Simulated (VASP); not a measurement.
The input files of a VASP run:

POSCAR:
```
NaNbO3
1
    4.0093400000     0.0000000000     0.0000000000
    0.0000000000     4.0093400000     0.0000000000
    0.0000000000     0.0000000000     4.0093400000
Na Nb O
1 1 3
Direct
  0.0000000000   0.0000000000   0.0000000000
  0.5000000000   0.5000000000   0.5000000000
  0.5000000000   0.5000000000   0.0000000000
  0.0000000000   0.5000000000   0.5000000000
  0.5000000000   0.0000000000   0.5000000000
```

### INCAR
```
SYSTEM = NaNbO3
PREC = Accurate
ENCUT = 520
EDIFF = 1E-6
NELM = 100
ALGO = Normal
LREAL = .FALSE.
LASPH = .TRUE.
ISMEAR = 0
SIGMA = 0.05
GGA = PE
LMAXMIX = 4
LWAVE = .FALSE.
LCHARG = .FALSE.
ISIF = 2
NBANDS = 18
```

File KPOINTS:
```
Automatic mesh
0
Gamma
4 4 4
0 0 0
```

POTCAR, in this order: Na_pv Nb_sv O (PBE.64 set). Program: vasp_std.

What VASP printed:

File standard output:
```
 POSCAR found type information on POSCAR NaNbO
 POSCAR found :  3 types and       5 ions
 Reading from existing POTCAR
 Reading from existing POTCAR
 LDA part: xc-table for (Slater+PW92), standard interpolation

 -----------------------------------------------------------------------------
|                                                                             |
|     EEEEEEE  RRRRRR   RRRRRR   OOOOOOO  RRRRRR      ###     ###     ###     |
|     E        R     R  R     R  O     O  R     R     ###     ###     ###     |
|     E        R     R  R     R  O     O  R     R     ###     ###     ###     |
|     EEEEE    RRRRRR   RRRRRR   O     O  RRRRRR       #       #       #      |
|     E        R   R    R   R    O     O  R   R                               |
|     E        R    R   R    R   O     O  R    R      ###     ###     ###     |
|     EEEEEEE  R     R  R     R  OOOOOOO  R     R     ###     ###     ###     |
|                                                                             |
|     The number of bands is not sufficient to hold all electrons. I am       |
|     sorry, but this calculation does not make sense. If you want to         |
|     calculate only selected states, you need to set either EFERMI or        |
|     EREF. EREF specifies around which energy states are supposed to be      |
|     calculated.                                                             |
|     I found NBANDS = 18, NELECT = 38.                                       |
|                                                                             |
|       ---->  I REFUSE TO CONTINUE WITH THIS SICK JOB ... BYE!!! <----       |
|                                                                             |
 -----------------------------------------------------------------------------
```

Read input and log: which fault does this run have?
(A) NBANDS is too small to hold all electrons
(B) ICHARG = 11 asks for a fixed density, but there is no CHGCAR
(C) LDA potentials were taken and GGA is not set, so the run is LDA and not PBE
(D) Methfessel-Paxton smearing was used on a material with a gap

A, NBANDS is too small to hold all electrons. VASP stops with an error: The number of bands is not sufficient to hold all electrons. I am sorry, but this calculation does not make sense. If you want to calculate only selected states, you need to set either EFERMI or EREF. EREF specifies around which energy states are supposed to be calculated. I found NBANDS = 18, NELECT = 38. ----> I REFUSE TO CONTINUE WITH THIS SICK JOB ... BYE!!! <----

To mend it, remove NBANDS.

The mended run (PBE GGA, plane waves, VASP's PBE PAW potentials (set 64)) converges, and its OSZICAR ends with
```
   1 F= -.38916560E+02 E0= -.38916560E+02  d E =-.224461E-29
```

The structure comes from a computed database's NaNbO3 entry (Pm-3m); how it stands against other phases isn't given here. The cell was not relaxed at this level.
